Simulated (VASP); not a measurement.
Given:

```xyz
5
Lattice="3.9973 0.0000 0.0000 0.0000 3.9973 0.0000 0.0000 0.0000 4.2246" Properties=species:S:1:pos:R:3 pbc="T T T"
Ba     0.0000     0.0000     0.0456
Ti     1.9987     1.9987     2.2380
O      1.9987     1.9987     4.0535
O      0.0000     1.9987     2.0362
O      1.9987     0.0000     2.0362
```

All values below come from PBE GGA, VASP's PBE PAW potentials (set 64) (plane waves; VASP). Settings: 600 eV cut-off, 8×8×8 Γ-centred mesh, Gaussian smearing of 0.050 eV, potentials Ba_sv Ti_sv O.

Unless said otherwise, spin-orbit coupling is left out, though it shifts the bands of the heavy elements here.

Each row applies one change to this cell, which was relaxed at other settings and keeps the small stress of the first row; at a fixed cut-off the stress holds a Pulay part, so it need not integrate to ΔE exactly. Stress is in GPa, positive when the cell is compressed; gaps are those on the k-mesh, and 0.00 means metallic.

```
change                                            ΔE (meV/atom)     σxx     σyy    σzz  largest shear component, with its sign (GPa)  largest force (eV/Å)  gap (eV)
------------------------------------------------  -------------  ------  ------  -----  --------------------------------------------  --------------------  --------
none                                                        0.0   -0.19   -0.19  -0.18                                          0.00                 0.006      1.77
isotropic strain of +0.5 % with the ions relaxed            1.0   -2.31   -2.31  -1.29                                          0.00                 0.001      1.75
isotropic strain of +1.5 % with the ions relaxed            9.4   -6.04   -6.04  -3.22                                          0.00                 0.004      1.72
isotropic strain of -1.5 % with the ions relaxed           11.8    7.24    7.24   3.99                                          0.00                 0.003      1.82
isotropic strain of +2.0 % with the ions relaxed           16.6   -7.70   -7.70  -4.09                                          0.00                 0.001      1.70
isotropic strain of -2.0 % with the ions relaxed           21.2   10.13   10.13   5.64                                          0.00                 0.003      1.84
isotropic strain of +2.5 % with the ions relaxed           25.7   -9.20   -9.20  -4.83                                          0.00                 0.002      1.69
isotropic strain of -2.5 % with the ions relaxed           33.7   13.25   13.25   7.46                                          0.00                 0.003      1.86
isotropic strain of +3.0 % with the ions relaxed           36.4  -10.57  -10.57  -5.50                                          0.00                 0.003      1.67
isotropic strain of -3.0 % with the ions relaxed           49.3   16.61   16.61   9.46                                          0.00                 0.002      1.88
```

Failed runs are left out, and for metals the shear rows, which the mesh's noise covers.

The compound is BaTiO3 in the tetragonal perovskite structure.
